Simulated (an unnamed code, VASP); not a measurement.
## HfNbSe4: VASP beside the unnamed code

```
Hf Nb Se
1.0
     4.75326    0.00000    0.00000
    -2.37663    4.11645    0.00000
     0.00000    0.00000    8.02196
Hf Nb Se
1 1 4
Direct
  0.00000 0.00000 0.05989
  0.00000 0.00000 0.69122
  0.33333 0.66667 0.69737
  0.66667 0.33333 0.69737
  0.33333 0.66667 0.14689
  0.66667 0.33333 0.14689
```

Alike in both runs: task relaxation of cell and atoms; functional PBE; k mesh 12 × 12 × 6; occupations gaussian, width 0.1 eV; no spin polarisation.

|  | VASP | unnamed code |
| --- | --- | --- |
| version | VASP 6.6.1 | unnamed code |
| potentials or method | VASP PAW PBE potentials, release 64 (Hf_pv, Nb_sv, Se) | scalar-relativistic, plane waves, PAW |
| plane-wave cutoff (eV) | 600 | 420 |
| valence electrons in the cell | 47 | 103 |

```tsv
	VASP	unnamed code	unnamed code less VASP
gap on the k mesh at the Fermi level, each at its own relaxed structure (eV)	none	none	-
relaxed volume (Å³/atom)	26.11	26.16	+0.047
relaxed cell length with the largest relative difference (Å)	4.750	4.753	+0.0031
```

A gap of «none» marks a metal or a gap that the smearing closes. The two sets of potentials don't hold the same shells in valence.

Caveats: this functional lacks dispersion, which binds the layers, so the pressure and a relaxed spacing across them are unreliable. Spin-orbit coupling is left out, which matters for the levels of Hf.

Time and hardware:

- unnamed code: 230 s of wall time on 1 thread of an Intel Xeon at 2.7 GHz, started by `dft run input.yaml --threads 1 --pin off --max-ram 2560MiB --backend cpu --events-out ev --progress --plain --runs-dir out`.

Each time is that of a single run on a shared host, so it is rough. The unnamed code's time covers its whole relaxation, of 2 steps. The unnamed code was a development build.
